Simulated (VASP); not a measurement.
# Bi in VASP: single point with PBE+D4

Aim: the single point of Bi with PBE+D4.

All numbers are computed with VASP 6.6.1; they aren't measurements. Logs are shortened: lines on timing, memory, paths and dates and some standing lists are left out, and cuts for length are marked.

## (1) The cell of the first run

The cell holds a slab with vacuum, 6 atoms: a = 4.363 Å, b = 4.363 Å, c = 29.140 Å, α = 90.00°, β = 90.00°, γ = 120.00°.

## (2) Single point, PBE+D4

Contents of INCAR:

```
SYSTEM = Bi
PREC = Accurate
ENCUT = 520
EDIFF = 1E-6
ISMEAR = -1
SIGMA = 0.05
LREAL = .False.
LASPH = .True.
NELM = 60
ALGO = Normal
ISIF = 2
LWAVE = .False.
LCHARG = .False.
LDIPOL = .True.
IDIPOL = 3
DIPOL = 0.5 0.5 0.494
GGA = PE
IVDW = 13
EFIELD = -0.1
NBANDS = 54
```

Contents of KPOINTS:

```
regular mesh
0
Gamma
  12 12 1
  0 0 0
```

Contents of POSCAR:

```
Bi
1.0
    4.3627220314      0.0000000000      0.0000000000
   -2.1813610157      3.7782281088      0.0000000000
    0.0000000000      0.0000000000     29.1398726939
Bi
6
Direct
    0.6666666667      0.3333333333      0.3088551585
    0.3333333333      0.6666666667      0.3674029790
    0.0000000000      0.0000000000      0.4522515671
    0.6666666667      0.3333333333      0.5107115640
    0.6666666667      0.3333333333      0.6324842460
    0.3333333333      0.6666666667      0.6911448415
```

Potentials or basis: VASP PAW PBE potentials, release 64 (Bi_d).

Launch:

```sh
> cat potpaw_PBE.64/Bi_d/POTCAR > POTCAR
> mpirun -np 1 vasp_std > vasp.out
```

OUTCAR:

```text
SYSTEM = Bi
   PREC = Accurate
   ENCUT = 520
   EDIFF = 1E-6
   ISMEAR = -1
   LREAL = .False.
   LASPH = .True.
   NELM = 60
   ISIF = 2
   GGA = PE
   IVDW = 13

 ion  position               nearest neighbor table
   1  0.667  0.333  0.309-   2 3.04   2 3.04   2 3.04
   2  0.333  0.667  0.367-   1 3.04   1 3.04   1 3.04   3 3.53   3 3.53   3 3.53
   3  0.000  0.000  0.452-   4 3.04   4 3.04   4 3.04   2 3.53   2 3.53   2 3.53
   4  0.667  0.333  0.511-   3 3.04   3 3.04   3 3.04   5 3.55
   5  0.667  0.333  0.632-   6 3.04   6 3.04   6 3.04   4 3.55
   6  0.333  0.667  0.691-   5 3.04   5 3.04   5 3.04

  LATTYP: Found a hexagonal cell.
 ALAT       =     4.3627220314
 C/A-ratio  =     6.6792870332

  Lattice vectors:

 A1 = (   4.3627220314,   0.0000000000,   0.0000000000)
 A2 = (  -2.1813610157,   3.7782281088,   0.0000000000)
 A3 = (   0.0000000000,   0.0000000000,  29.1398726939)

Analysis of symmetry for initial positions (statically):
=====================================================================
 Subroutine PRICEL returns:
 Original cell was already a primitive cell.

 Routine SETGRP: Setting up the symmetry group for a
 hexagonal supercell.

 Subroutine GETGRP returns: Found  6 space group operations
 (whereof  6 operations were pure point group operations)
 out of a pool of 24 trial point group operations.

The static configuration has the point symmetry C_3v.

Analysis of symmetry for dynamics (positions and initial velocities):
=====================================================================
 An external electric field (EFIELD) may reduce the allowed symmetry operations
 Subroutine PRICEL returns:
 Original cell was already a primitive cell.

 Routine SETGRP: Setting up the symmetry group for a
 hexagonal supercell.

 Subroutine GETGRP returns: Found  6 space group operations
 (whereof  6 operations were pure point group operations)
 out of a pool of 24 trial point group operations.

The dynamic configuration has the point symmetry C_3v.

 Subroutine INISYM returns: Found  6 space group operations
 (whereof  6 operations are pure point group operations),
 and found     1 'primitive' translations

----------------------------------------------------------------------------------------

                                     Primitive cell

  volume of cell :     480.3230

  direct lattice vectors                    reciprocal lattice vectors
     4.362722031  0.000000000  0.000000000     0.229214695  0.132337166  0.000000000
    -2.181361016  3.778228109  0.000000000     0.000000000  0.264674332  0.000000000
     0.000000000  0.000000000 29.139872694     0.000000000  0.000000000  0.034317240

  length of vectors
     4.362722031  4.362722031 29.139872694     0.264674332  0.264674332  0.034317240

  position of ions in fractional coordinates (direct lattice)
     0.666666667  0.333333333  0.308855159
     0.333333333  0.666666667  0.367402979
     0.000000000  0.000000000  0.452251567
     0.666666667  0.333333333  0.510711564
     0.666666667  0.333333333  0.632484246
     0.333333333  0.666666667  0.691144841

  ion indices of the primitive-cell ions
   primitive index   ion index
                 1           1
                 2           2
                 3           3
                 4           4
                 5           5
                 6           6

----------------------------------------------------------------------------------------

 KPOINTS: regular mesh

Automatic generation of k-mesh.
 Grid dimensions read from file:
 generate k-points for:   12   12    1

 Generating k-lattice:

  Cartesian coordinates                     Fractional coordinates (reciprocal lattice)
     0.019101225  0.011028097  0.000000000     0.083333333  0.000000000  0.000000000
     0.000000000  0.022056194  0.000000000     0.000000000  0.083333333  0.000000000
     0.000000000  0.000000000  0.034317240     0.000000000  0.000000000  1.000000000

  Length of vectors
     0.022056194  0.022056194  0.034317240

  Shift w.r.t. Gamma in fractional coordinates (k-lattice)
     0.000000000  0.000000000  0.000000000

 Subroutine IBZKPT returns following result:
 ===========================================

 Found     19 irreducible k-points:

 Following reciprocal coordinates:
            Coordinates               Weight
  0.000000  0.000000  0.000000      1.000000
  0.083333  0.000000  0.000000      6.000000
  0.166667  0.000000  0.000000      6.000000
  0.250000  0.000000  0.000000      6.000000
  0.333333  0.000000  0.000000      6.000000
  0.416667  0.000000  0.000000      6.000000
[... 11 lines left out ...]
  0.333333  0.250000  0.000000     12.000000
  0.333333  0.333333  0.000000      2.000000
   k-points           NKPTS =     19   k-points in BZ     NKDIM =     19   number of bands    NBANDS=     54
   number of dos      NEDOS =    301   number of ions     NIONS =      6
   total plane-waves  NPLWV = 229376
   dimension x,y,z NGX =    32 NGY =   32 NGZ =  224
   dimension x,y,z NGXF=    64 NGYF=   64 NGZF=  448
   ions per type =               6
   NGX,Y,Z   is equivalent  to a cutoff of  12.19, 12.19, 12.78 a.u.
   NGXF,Y,Z  is equivalent  to a cutoff of  24.39, 24.39, 25.56 a.u.
 SYSTEM =  Bi
   PREC   = accura    normal or accurate (medium, high low for compatibility)
   ISTART =      0    job   : 0-new  1-cont  2-samecut
   ICHARG =      2    charge: 1-file 2-atom 10-const
   ISPIN  =      1    spin polarized calculation?
   LNONCOLLINEAR =      F non collinear calculations
   LSORBIT =      F    spin-orbit coupling
   LASPH  =      T    aspherical Exc in radial PAW
   ENCUT  =  520.0 eV  38.22 Ry    6.18 a.u.   8.11  8.11 54.18*2*pi/ulx,y,z
   NELM   =     60;   NELMIN=  2; NELMDL= -5     # of ELM steps
   EDIFF  = 0.1E-05   stopping-criterion for ELM
   LREAL  =      F    real-space projection
   EDIFFG = 0.1E-04   stopping-criterion for IOM
   NSW    =      0    number of steps for IOM
   IBRION =     -1    ionic relax: 0-MD 1-quasi-New 2-CG
   NFREE  =      0    steps in history (QN), initial steepest desc. (CG)
   ISIF   =      2    stress and relaxation
   ISYM   =      2    0-nonsym 1-usesym 2-fastsym
   POTIM  = 0.5000    time-step for ionic-motion
   TEBEG  =    0.0;   TEEND  =   0.0 temperature during run
   PSTRESS=    0.0 pullay stress
   NELECT =      90.0000    total number of electrons
   NUPDOWN=      -1.0000    fix difference up-down
   EMIN   =  10.00;   EMAX   =-10.00  energy-range for DOS
   EFERMI =   0.00;   METHOD = LEGACY
   ISMEAR =    -1;   SIGMA  =   0.05  broadening in eV -4-tet -1-fermi 0-gaus
   EFERMI_NEDOS =   21; number of points for ismear=-14 and -15
   IALGO  =     38    algorithm
   IMIX   =      4    mixing-type and parameters
     AMIX     =   0.40;   BMIX     =  1.00
     AMIX_MAG =   1.60;   BMIX_MAG =  1.00
  volume/ion in A,a.u.               =      80.05       540.23
  Fermi-wavevector in a.u.,A,eV,Ry     =   0.936795  1.770286 11.940266  0.877585
  Thomas-Fermi vector in A             =   2.063841
   LORBIT       =      0    0 simple, 1 ext, 2 COOP (PROOUT), +10 PAW based schemes
   GGA     = PE    functional components
   LHFCALC =     F    Hartree Fock is set to
   AEXX    =    0.0000 exact exchange contribution
   IVDW    =    13    specifies the selected vdW correction
   LEPSILON=     F    determine dielectric tensor
   LRPA    =     F    only Hartree local field effects (RPA)
 non-spin polarized calculation
  energy-cutoff  :      520.00
  volume of cell :      480.32
 maximum number of plane-waves:     12988
   NGX = 17   NGY = 17   NGZ =109

 number of electron      90.0000004 magnetization

 dipolmoment           0.000000      0.000000     -0.131467 electrons x Angstroem

 Free energy of the ion-electron system (eV)
  ---------------------------------------------------
  ext. energy  EPLUGINS =         0.00000000
  ---------------------------------------------------
  free energy    TOTEN  =       -22.79105036 eV

  energy without entropy =      -22.78065218  energy(sigma->0) =      -22.78585127

 E-fermi :   0.8116     XC(G=0):  -4.7778

 val. band max:        0.7948318912   @ k =   0.3333   0.0000   0.0000
 cond. band min:       0.8195829166   @ k =   0.0833   0.0000   0.0000
 fundamental gap:      0.0247510254
 Fermi energy:         0.8115682650

 k-point     1 :       0.0000    0.0000    0.0000
  band No.  band energies     occupation
      1     -22.3287      2.00000
      2     -22.3287      2.00000
      3     -22.2744      2.00000
      4     -22.2744      2.00000
      5     -22.2493      2.00000
      6     -22.2493      2.00000
[... 46 lines left out ...]
     53       3.2341      0.00000
     54       3.2341      0.00000

 k-point     2 :       0.0833    0.0000    0.0000
  band No.  band energies     occupation
      1     -22.3277      2.00000
      2     -22.3226      2.00000
      3     -22.2736      2.00000
      4     -22.2697      2.00000
      5     -22.2484      2.00000
      6     -22.2437      2.00000
[... 46 lines left out ...]
     53       3.3771      0.00000
     54       3.4066      0.00000

 k-point     3 :       0.1667    0.0000    0.0000
  band No.  band energies     occupation
      1     -22.3252      2.00000
      2     -22.3048      2.00000
      3     -22.2714      2.00000
      4     -22.2557      2.00000
      5     -22.2459      2.00000
      6     -22.2275      2.00000
[... 46 lines left out ...]
     53       3.7114      0.00000
     54       3.9225      0.00000
[... 799 lines left out ...]
 k-point    18 :       0.3333    0.2500    0.0000
  band No.  band energies     occupation
      1     -22.3008      2.00000
      2     -22.2747      2.00000
      3     -22.2345      2.00000
      4     -22.1833      2.00000
      5     -22.1613      2.00000
      6     -22.1405      2.00000
[... 46 lines left out ...]
     53       4.5816      0.00000
     54       4.9618      0.00000

 k-point    19 :       0.3333    0.3333    0.0000
  band No.  band energies     occupation
      1     -22.2989      2.00000
      2     -22.2744      2.00000
      3     -22.2340      2.00000
      4     -22.1793      2.00000
      5     -22.1401      2.00000
      6     -22.1398      2.00000
[... 46 lines left out ...]
     53       4.4542      0.00000
     54       5.1844      0.00000

------------------------ aborting loop because EDIFF is reached ----------------------------------------

 vacuum level on the upper side and lower side of the slab       (xc-potential included)         0.561        -0.894

  DFT-D4 for vdW energy calculation

  Edisp (eV):   -2.26620

  FORCE on cell =-STRESS in cart. coord.  units (eV):
  Direction    XX          YY          ZZ          XY          YZ          ZX
  --------------------------------------------------------------------------------------
  -------------------------------------------------------------------------------------
  Total      -0.08762    -0.08762    -0.08922     0.00000     0.00000     0.00000
  in kB      -0.29227    -0.29227    -0.29759     0.00000     0.00000     0.00000
  external pressure =       -0.29 kB  Pullay stress =        0.00 kB

 VOLUME and BASIS-vectors are now :
 -----------------------------------------------------------------------------
  energy-cutoff  :      520.00
  volume of cell :      480.32
      direct lattice vectors                 reciprocal lattice vectors
     4.362722031  0.000000000  0.000000000     0.229214695  0.132337166  0.000000000
    -2.181361016  3.778228109  0.000000000     0.000000000  0.264674332  0.000000000
     0.000000000  0.000000000 29.139872694     0.000000000  0.000000000  0.034317240

 POSITION                                       TOTAL-FORCE (eV/Angst)
 -----------------------------------------------------------------------------------
      2.18136      1.25941      9.00000        -0.000000     -0.000000     -0.005029
     -0.00000      2.51882     10.70608        -0.000000     -0.000000      0.003497
      0.00000      0.00000     13.17855         0.000000     -0.000000     -0.009089
      2.18136      1.25941     14.88207         0.000000      0.000000      0.008673
      2.18136      1.25941     18.43051         0.000000     -0.000000     -0.006842
     -0.00000      2.51882     20.13987        -0.000000      0.000000      0.008790
 -----------------------------------------------------------------------------------
    total drift:                               -0.000000      0.000000     -0.000828

  FREE ENERGIE OF THE ION-ELECTRON SYSTEM (eV)
  ---------------------------------------------------
  free  energy   TOTEN  =       -25.0572504357 eV

  energy  without entropy=      -25.0468522554  energy(sigma->0) =      -25.05205135

 vacuum level on the upper side and lower side of the slab         5.158         3.726
```

Run time: 10 min. Hardware: 1 thread of Intel Xeon Platinum 8488C (Sapphire Rapids), shared host; peak memory 0.72 GiB.

What came out:

| Property | Result |
| --- | --- |
| Free energy | -25.0573 eV |
| Largest force | 0.009 eV/Å |
| Band gap on the k mesh | zero (bands 45 and 46 overlap by 0.26 eV) |
| Dispersion energy per atom | -0.378 eV |

Forces on the atoms (eV/Å):
```
Bi   0.000  0.000 -0.005
Bi   0.000  0.000  0.003
Bi   0.000  0.000 -0.009
Bi   0.000  0.000  0.009
Bi   0.000  0.000 -0.007
Bi   0.000  0.000  0.009
```

Caveat: spin-orbit coupling is left out, which moves the levels of the heavy elements.

The gap in the log of VASP goes by the Fermi energy; the results here count the filled bands.